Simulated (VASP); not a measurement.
Output of a VASP run:

### OSZICAR
```
       N       E                     dE             d eps       ncg     rms          rms(c)
DAV:   1     0.199369779645E+03    0.19937E+03   -0.14532E+04  3676   0.209E+03
DAV:   2     0.112854060711E+02   -0.18808E+03   -0.18603E+03  3676   0.420E+02
DAV:   3    -0.711944641744E+01   -0.18405E+02   -0.18267E+02  4126   0.142E+02
DAV:   4    -0.770520009219E+01   -0.58575E+00   -0.58494E+00  4116   0.277E+01
DAV:   5    -0.772890627018E+01   -0.23706E-01   -0.23701E-01  4978   0.517E+00    0.304E+00
DAV:   6    -0.769352704346E+01    0.35379E-01   -0.28662E-02  4472   0.237E+00    0.178E+00
DAV:   7    -0.767637954858E+01    0.17147E-01   -0.46610E-02  3870   0.249E+00    0.166E-01
DAV:   8    -0.767805953354E+01   -0.16800E-02   -0.51996E-03  3948   0.929E-01    0.596E-02
DAV:   9    -0.767849076065E+01   -0.43123E-03   -0.61803E-04  4476   0.159E-01    0.161E-02
DAV:  10    -0.767850478466E+01   -0.14024E-04   -0.38611E-05  4354   0.629E-02    0.562E-03
DAV:  11    -0.767850931101E+01   -0.45263E-05   -0.86269E-06  3826   0.186E-02    0.160E-03
DAV:  12    -0.767850948384E+01   -0.17283E-06   -0.18643E-07  3198   0.369E-03    0.537E-04
DAV:  13    -0.767850944065E+01    0.43188E-07   -0.49450E-08  2888   0.175E-03
   1 F= -.76785094E+01 E0= -.76783696E+01  d E =-.419646E-03
```

### OUTCAR
```
------------------------ aborting loop because EDIFF is reached ----------------------------------------
  FORCE on cell =-STRESS in cart. coord.  units (eV):
  Direction    XX          YY          ZZ          XY          YZ          ZX
  --------------------------------------------------------------------------------------
  Total        0.7677571      0.4147723      0.4147723      0.0000000      0.0000000      0.0000000
  in kB       17.2297463      9.3081811      9.3081811      0.0000000      0.0000000      0.0000000
  external PRESSURE =      11.9487029 kB  Pullay stress =       0.0000000 kB
  volume of cell :       71.39
      direct lattice vectors                 reciprocal lattice vectors
     0.000000000  3.326222274  3.326222274    -0.154969775  0.150320682  0.150320682
     3.226435606  0.000000000  3.326222274     0.154969775 -0.150320682  0.150320682
     3.226435606  3.326222274  0.000000000     0.154969775  0.150320682 -0.150320682
 POSITION                                       TOTAL-FORCE (eV/Angst)
 -----------------------------------------------------------------------------------
      0.00000      0.00000      0.00000         0.000000     -0.000000     -0.000000
      1.61322      1.66311      1.66311         0.000000      0.000000      0.000000
 -----------------------------------------------------------------------------------
    total drift:                                0.000000      0.000000      0.000000
  FREE ENERGIE OF THE ION-ELECTRON SYSTEM (eV)
  ---------------------------------------------------
  free  energy   TOTEN  =        -7.6785094406 eV

  energy  without entropy=       -7.6780897945  energy(sigma->0) =       -7.67836956
```
(Selected blocks of OUTCAR.)

POSCAR:
```
Sn
1
    0.0000000000     3.3262222738     3.3262222738
    3.2264356056     0.0000000000     3.3262222738
    3.2264356056     3.3262222738     0.0000000000
Sn
2
Direct
  0.0000000000   0.0000000000   0.0000000000
  0.2500000000   0.2500000000   0.2500000000
```

Q: Reconstruct the remaining input files.

A: This is not unique; one that fits is the input of the run itself, PBE GGA, plane waves, VASP's PBE PAW potentials (set 64).

INCAR:
```
LMAXMIX  =  4
SYSTEM  =  Sn
ALGO  =  Normal   ! blocked Davidson
ISIF  =  2
GGA  =  PE
ENCUT  =  480
SIGMA  =  0.1   ! width (eV)
LCHARG  =  .FALSE.
LASPH  =  .TRUE.   ! aspherical one-centre terms
PREC  =  Accurate
EDIFF  =  1E-7
ISMEAR  =  1   ! Methfessel-Paxton
LWAVE  =  .FALSE.
NELM  =  100
LREAL  =  .FALSE.   ! projection in real space or not
```

File KPOINTS:
```
Automatic mesh
0
Gamma
10 10 10
0 0 0
```

POTCAR, in this order: Sn_d (PBE.64 set). Program: vasp_std.

The compound is Sn in the diamond structure, grey tin, stable below 13 °C. This cell was strained or had an atom moved on purpose.
